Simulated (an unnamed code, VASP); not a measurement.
# Mo (Mo wire along [111], 7 atoms a period): VASP beside the unnamed code

Aim: how closely do two programs agree when they are given the same cell, functional and k mesh? Of the first pair: The structure shown is the start of the unnamed-code relaxation below; VASP solves that cell, so the two are compared at the walk's first step.

Method: plane waves, with VASP 6.6.1 beside it; PBE, in the unnamed code.

### 1. Starting point

The cell holds 7 atoms: 7 Mo. Its edges and angles: a = 11.269 Å, b = 11.960 Å, c = 2.737 Å, α = 90.0°, β = 90.0°, γ = 90.0°. Vacuum lies along a and b. The structure's axis is c.

### 2. The unnamed code: relaxation, PBE

The unnamed code runs on its PAW soft_1 files.

The two programs are compared at the cell with which this relaxation starts, whose forces are those of its first step.

The input, input.yaml:

```yaml
crystal:
  lattice:
    - [11.269, 0.0, 0.0]
    - [0.0, 11.96, 0.0]
    - [0.0, 0.0, 2.736640276]
  atoms:
    - { symbol: Mo, position: [0.499996222, 0.500010802, 0.0] }
    - { symbol: Mo, position: [0.301712663, 0.392145869, 0.333333333] }
    - { symbol: Mo, position: [0.499996222, 0.715740668, 0.333333333] }
    - { symbol: Mo, position: [0.698279781, 0.392145869, 0.333333333] }
    - { symbol: Mo, position: [0.301712663, 0.607875735, 0.666666667] }
    - { symbol: Mo, position: [0.499996222, 0.284280936, 0.666666667] }
    - { symbol: Mo, position: [0.698279781, 0.607875735, 0.666666667] }
kpoints:
  mp_grid: { grid: [1, 1, 30] }
scf:
  occupations: { method: fermi_dirac, width: 0.05 }
hamiltonian:
  xc: pbe
  pseudopotentials: { kind: paw, paw: { folder: soft_1 } }
relax:
  cell: { fix: [a, b, alpha, beta, gamma] }
  max_steps: 45
  f_tol: 0.03
```

The run is started by

```sh
$ dft run input.yaml --threads 4 --pin off --max-ram 16384MiB --backend cpu --events-out ev --progress --plain --runs-dir out
```

Numbers of over 12 decimals in the logs are rounded to 6 here.

The program printed:

```text
Engine: dft, x86_64-unknown-linux-gnu
Pseudopotentials: kind: paw
Pseudopotential: Mo, paw, valence charge 14, recommended cutoff 420 eV (normal), soft_1/Mo.paw
Functional definition: PBE
  parameter kappa = 0.804
  parameter beta = 0.066725
  exchange = pbe_x(kappa = kappa, mu = beta*pi^2/3)
  correlation = pbe_c(beta = beta)
Crystal: 7 atoms, lattice volume = 368.837 Å³
Basis set: ecut = 420 eV, 7251 PW (Γ), exchange–correlation on 160×160×40 points (8 copies of the dense FFT grid, shifted against one another)
Bands: 59, of which v1, the nominal top of the filled ones, is band 49 counted from 1 (48 counted from 0)
Symmetry: 4 space group operations
Space group: P2/m (ITA 10), of the structure as read, at distance tolerance 7.2e-5 Å
k-points: 16 of 30
Non-local potential: Mo, projectors of the file, l = 0: 3, l = 1: 2, l = 2: 2, l = 3: 1
PAW form: soft (Blöchl's): semilocal exchange-correlation on the pseudo side does not see the compensation charge
PAW one-centre angular grid: Mo, 590 points (default); XC on 64 Gauss nodes
Initial density: superposition of atomic densities (neutral atoms: chi_scale 0, normalization atom)
Initial wavefunctions: pseudopotential atomic-orbital guess
Functional: x = pbe(κ = 0.804, μ = 0.219515), c = pbe(β = 0.066725)
SCF iter   1: F=—  HF=-34686.225357 eV  |F-HF|=—  |Δ(HF+E_count)|=         —  Δρ=5.59e-2  dr2=3.22e1  ethr=3.10e-3  ⟨swp⟩=8.8  Hψ=3923  notcnv=0
preconditioner: auto → LDOS  [metal: Δε(μ)=0.041 eV  Ē_g=3.604 eV  σ=0.050 eV  W_gap=0.20  n_scr=50 (ndim 8)  ℏωp=12.5 eV  f_vac=0.508  D(μ)=10.90/eV (n_scr^D=62)  β→1.0]
SCF iter   2: F=—  HF=-34683.996793 eV  |F-HF|=—  |Δ(HF+E_count)|=    2.23e0  Δρ=4.61e-2  dr2=2.94e1  ethr=3.10e-3  ⟨swp⟩=4.4  Hψ=2681  notcnv=0
SCF iter   3: F=—  HF=-34679.757952 eV  |F-HF|=—  |Δ(HF+E_count)|=    4.24e0  Δρ=9.15e-3  dr2=1.37e0  ethr=3.10e-3  ⟨swp⟩=3.4  Hψ=2510  notcnv=0  defer=4
SCF iter   4: F=—  HF=-34679.642470 eV  |F-HF|=—  |Δ(HF+E_count)|=   1.15e-1  Δρ=2.85e-3  dr2=8.41e-2  ethr=1.40e-3  ⟨swp⟩=2.2  Hψ=1341  notcnv=0  defer=2
SCF iter   5: F=—  HF=-34679.637225 eV  |F-HF|=—  |Δ(HF+E_count)|=   5.25e-3  Δρ=8.10e-4  dr2=4.87e-3  ethr=8.58e-5  ⟨swp⟩=3.8  Hψ=2166  notcnv=0  defer=3
SCF iter   6: F=—  HF=-34679.637985 eV  |F-HF|=—  |Δ(HF+E_count)|=   7.60e-4  Δρ=4.49e-4  dr2=1.61e-3  ethr=4.97e-6  ⟨swp⟩=2.6  Hψ=1634  notcnv=0  defer=3
SCF iter   7: F=—  HF=-34679.637793 eV  |F-HF|=—  |Δ(HF+E_count)|=   1.92e-4  Δρ=1.27e-4  dr2=2.21e-4  ethr=1.64e-6  ⟨swp⟩=2.1  Hψ=1296  notcnv=0  defer=3
SCF iter   8: F=—  HF=-34679.637821 eV  |F-HF|=—  |Δ(HF+E_count)|=   2.80e-5  Δρ=5.04e-5  dr2=2.27e-5  ethr=2.25e-7  ⟨swp⟩=2.3  Hψ=1317  notcnv=0  defer=3
SCF iter   9: F=—  HF=-34679.637464 eV  |F-HF|=—  |Δ(HF+E_count)|=   3.57e-4  Δρ=1.62e-5  dr2=1.83e-6  ethr=2.31e-8  ⟨swp⟩=2.4  Hψ=1344  notcnv=0  defer=3
SCF iter  10: F=—  HF=-34679.637464 eV  |F-HF|=—  |Δ(HF+E_count)|=   2.13e-8  Δρ=4.43e-6  dr2=1.64e-7  ethr=1.87e-9  ⟨swp⟩=3.3  Hψ=1916  notcnv=0  defer=2
SCF iter  11: F=-34679.637464 eV  HF=-34679.637464 eV  |F-HF|=4.95e-9  |Δ(HF+E_count)|=   2.25e-8  Δρ=1.53e-6  dr2=1.28e-8  ethr=1.02e-10  ⟨swp⟩=5.1  Hψ=3108  notcnv=0
SCF 1 converged in 11 iterations: F = -34679.637464 eV  dr2 = 1.28e-8
  greatest PAW one-centre occupation: 0.999 electrons in one spin orbital (limit 2), on the Mo atom at site 0 (counted from 0), in its partial waves of l = 0
relax step   1: F+E_penalty+E_count = -34679.63746404 eV  Δ(F+E_penalty+E_count) = +0.000e0 eV  max|allowed force component| = 1.811e0 eV/Å  Δτ_max = 0.0000 Å  P = -6.692 GPa  Ω = 368.837 Å³  fix = [a, b, alpha, beta, gamma]  reactions: a -6.154, b -6.149 GPa; alpha -0.031 GPa/rad  (11 SCF iters, dr2 threshold 1.00e-7 eV, accepted)
[...]
relax step   6: F+E_penalty+E_count = -34680.84187231 eV  Δ(F+E_penalty+E_count) = -3.984e-4 eV  max|allowed force component| = 5.816e-3 eV/Å  Δτ_max = 0.0039 Å  P = -0.035 GPa  Ω = 358.671 Å³  energy of the carried Pulay correction = +6.518e-4 eV  fix = [a, b, alpha, beta, gamma]  reactions: a -0.117, b -0.082 GPa; alpha +0.044 GPa/rad  (10 SCF iters, accepted)
[...]
relax step   7: F+E_penalty+E_count = -34680.84196466 eV  Δ(F+E_penalty+E_count) = -9.235e-5 eV  max|allowed force component| = 8.903e-3 eV/Å  Δτ_max = 0.0044 Å  P = -0.068 GPa  Ω = 359.132 Å³  energy of the carried Pulay correction = +6.218e-4 eV  fix = [a, b, alpha, beta, gamma]  reactions: a -0.115, b -0.085 GPa; alpha +0.016 GPa/rad  (6 SCF iters, dr2 threshold 2.15e-8 eV, accepted)
[...]
relax step   8: F+E_penalty+E_count = -34680.84122409 eV  Δ(F+E_penalty+E_count) = +7.406e-4 eV  max|allowed force component| = 8.936e-3 eV/Å  Δτ_max = 0.0000 Å  P = -0.065 GPa  Ω = 359.132 Å³  fix = [a, b, alpha, beta, gamma]  reactions: a -0.112, b -0.082 GPa; alpha +0.016 GPa/rad  stress off target by 2.20e-3 GPa on what of the cell is left free  SCF on the basis re-selected at this cell (its energy is not comparable with the rows above)  (7 SCF iters)
basis re-selected at this cell: Δ(F+E_penalty+E_count) = +7.406e-4 eV, ΔP = +0.003 GPa vs the last step (what re-selecting the basis moved, of the pressure what is left beyond the Pulay correction that the steps carried, after the strain that the cell walked since its last selection, with what the two solves' SCF thresholds leave and, on support functions, any second-order correction that the steps lacked; it is no measure of the basis error at this ecutwfc). The dense FFT grid was sized anew with the basis: this SCF ran on 80×80×18 points, the steps before it on 80×80×20, so part of this shift can come from that change (see relax.cell in the input reference). [rest of the remark cut]
SCF converged after 7 iterations
Free energy (F): -34680.841224 eV
Harris-Foulkes:  -34680.841224 eV  (|F-HF|=1.46e-11)
Internal energy: -34680.737991 eV  (E = F + TS)
E sigma→0 (E₀):  -34680.789608 eV
Entropy (-TS):   -0.103233 eV (-14.748 meV/atom)
Fermi energy:    3.725073 eV
--- Per-component energies (eV) ---
  E_band       = -2052.350045
  E_kinetic    = 2955.403069
  E_local      = -38629.261285  (includes V_loc(G=0)·N_el)
  E_nonlocal   = 1053.274328
  E_hartree    = 17609.787028
  E_xc         = -1224.156450
  E_vxc        = -1524.872331  (∫ρ·V_xc dr)
  E_paw        = -22488.062039  (= ΣΔE_a)
  E_vpaw       = -1126.468981  (= ΣTr[D̂ρ^β])
  E_aug_tail   = 0.000349  (compensation charges beyond the density's cutoff)
  E_ewald      = 6042.277008
  E_smearing   = -0.103233  (= −TS)
  E_closure    = -0.000000  (closes the sum)
  Σ components = -34680.841224   (vs F -34680.841224, Δ=0.00e0)
--- Forces (eV/Å), atoms counted from 1 ---
  atom   1  Mo     0.00000000     0.00000000     0.00000000
  atom   2  Mo     0.00074486     0.00064405     0.00169944
  atom   3  Mo     0.00000000    -0.00110796     0.00893608
  atom   4  Mo    -0.00074486     0.00064405     0.00169944
  atom   5  Mo     0.00074486    -0.00064405    -0.00169944
  atom   6  Mo     0.00000000     0.00110796    -0.00893608
  atom   7  Mo    -0.00074486    -0.00064405    -0.00169944
  max |Σ_I F_I| component: 4.34e-19 eV/Å
--- Stress (GPa, compression-positive) ---
       -0.112359       0.000000       0.000000
        0.000000      -0.081570      -0.016328
        0.000000      -0.016328      -0.002198
  P = ⅓ Tr σ = -0.0654 GPa (-0.654 kbar)
--- Relaxed structure (7 steps of the walk, 6 accepted, 1 SCFs on fresh bases) ---
  F+E_penalty+E_count = -34680.84122409 eV   max|allowed force component| = 8.936e-3 eV/Å   (the final SCF, on the basis selected at the relaxed cell)
  cell:  # Å, volume = 359.1319 Å³
    - [11.269, 0.0, 0.0]
    - [0.0, 11.96, 0]
    - [0.0, 0, 2.664634]
  atoms:
    - { symbol: Mo, position: [0.499996, 0.500011, 0] }
    - { symbol: Mo, position: [0.311118, 0.397423, 0.370225] }
    - { symbol: Mo, position: [0.499996, 0.705049, 0.371732] }
    - { symbol: Mo, position: [0.688874, 0.397423, 0.370225] }
    - { symbol: Mo, position: [0.311118, 0.602598, 0.629775] }
    - { symbol: Mo, position: [0.499996, 0.294973, 0.628268] }
    - { symbol: Mo, position: [0.688874, 0.602598, 0.629775] }
```

Elapsed: 78 s, on 4 threads of Intel Xeon Platinum 8259CL at 2.50GHz (Skylake/Cascade Lake), shared host; peak memory 0.99 GiB.

Reading the cycles: dr2 is the Hartree energy of the density residual (eV), the measure of convergence; HF is the Harris–Foulkes estimate of the energy, which meets the free energy F at convergence.

### 3. VASP: single point, PBE, start cell, pair 1

The same cell, functional, mesh and smearing now go to VASP, with its own data sets.

Lines of VASP's logs that name or quote its potential files are left out.

The input, INCAR:

```
SYSTEM = Mo
PREC = Accurate
ENCUT = 400
EDIFF = 1E-06
NELM = 120
ISMEAR = -1
SIGMA = 0.05
LREAL = .FALSE.
ALGO = Normal
GGA = PE
NBANDS = 60
LASPH = .TRUE.
LORBIT = 11
LWAVE = .FALSE.
LCHARG = .FALSE.
ISIF = 2
GGA_COMPAT = .FALSE.
KPAR = 2
```

The input, POSCAR:

```
Mo
1.0
   11.2690000000      0.0000000000      0.0000000000
    0.0000000000     11.9600000000      0.0000000000
    0.0000000000      0.0000000000      2.7366400000
Mo
7
Direct
    0.5000000000      0.5000107860      0.0000000000
    0.3017164345      0.3921458612      0.3333332115
    0.5000000000      0.7157406355      0.3333332115
    0.6982835655      0.3921458612      0.3333332115
    0.3017164345      0.6078757108      0.6666667885
    0.5000000000      0.2842809365      0.6666667885
    0.6982835655      0.6078757108      0.6666667885
```

The input, KPOINTS:

```
Automatic mesh
0
Gamma
1 1 30
0 0 0
```

The projector-augmented-wave data sets are Mo_sv (PBE family, release 64).

The run is started by

```sh
$ mpirun -np 2 vasp_std
```

The program printed:

```text
[banner, memory and clock lines left out]
running    2 mpi-ranks, on    1 nodes
 distrk:  each k-point on    1 cores,    2 groups
 distr:  one band on    1 cores,    1 groups

 POSCAR found type information on POSCAR Mo
 POSCAR found :  1 types and       7 ions
 LDA part: xc-table for (Slater+PW92), standard interpolation
 POSCAR, INCAR and KPOINTS ok, starting setup
 FFT: planning ... GRIDC
 FFT: planning ... GRID_SOFT
 FFT: planning ... GRID
 WAVECAR not read
 entering main loop
       N       E                     dE             d eps       ncg     rms          rms(c)
DAV:   1     0.745591640671E+03    0.74559E+03   -0.56468E+04  2864   0.118E+03
DAV:   2    -0.360884635476E+02   -0.78168E+03   -0.75947E+03  2240   0.372E+02
DAV:   3    -0.686569840079E+02   -0.32569E+02   -0.30703E+02  2524   0.576E+01
DAV:   4    -0.704821603671E+02   -0.18252E+01   -0.17683E+01  2592   0.953E+00
DAV:   5    -0.705764493896E+02   -0.94289E-01   -0.93063E-01  2648   0.173E+00    0.256E+01
DAV:   6    -0.652435617654E+02    0.53329E+01   -0.25994E+01  2492   0.206E+01    0.924E+00
DAV:   7    -0.651072437155E+02    0.13632E+00   -0.15247E+01  2572   0.139E+01    0.855E+00
DAV:   8    -0.639399937503E+02    0.11672E+01   -0.12589E+01  2420   0.947E+00    0.275E+00
DAV:   9    -0.639626355985E+02   -0.22642E-01   -0.12673E+00  2516   0.490E+00    0.261E+00
DAV:  10    -0.638853580826E+02    0.77278E-01   -0.63057E-01  2672   0.354E+00    0.163E+00
DAV:  11    -0.638767857161E+02    0.85724E-02   -0.81215E-02  2440   0.118E+00    0.713E-01
DAV:  12    -0.638684799988E+02    0.83057E-02   -0.30947E-02  2552   0.769E-01    0.170E-01
DAV:  13    -0.638700123590E+02   -0.15324E-02   -0.53913E-03  2748   0.258E-01    0.126E-01
DAV:  14    -0.638723291518E+02   -0.23168E-02   -0.20334E-03  2088   0.133E-01    0.586E-02
DAV:  15    -0.638732321909E+02   -0.90304E-03   -0.68329E-04  2560   0.682E-02    0.406E-02
DAV:  16    -0.638741974994E+02   -0.96531E-03   -0.31187E-04  2312   0.761E-02    0.228E-02
DAV:  17    -0.638744811320E+02   -0.28363E-03   -0.74932E-05  2328   0.283E-02    0.147E-02
DAV:  18    -0.638746598373E+02   -0.17871E-03   -0.37941E-05  2184   0.228E-02    0.724E-03
DAV:  19    -0.638746815351E+02   -0.21698E-04   -0.11856E-05  2112   0.134E-02    0.362E-03
DAV:  20    -0.638746880648E+02   -0.65296E-05   -0.32029E-06  1504   0.506E-03    0.131E-03
DAV:  21    -0.638746881471E+02   -0.82282E-07   -0.62866E-07  1416   0.243E-03
   1 F= -.63874688E+02 E0= -.63817642E+02  d E =-.114093E+00
```

(Part 1 of 2 ends here.)

[Lines on the potential files, build, host, timing and source positions are cut from VASP's logs without a mark.]

[Logs are printed without paths, hosts, clocks, repeated set-up lines and the standing remarks that a program may print on its own settings, such as how far it seeks lower states.]

[Hosts, paths, dates, database ids (printed as entryN), source tags and the programs' standing remarks are cut or masked in the printed files.]

[VASP runs that did not converge can be left out without a line of their own.]
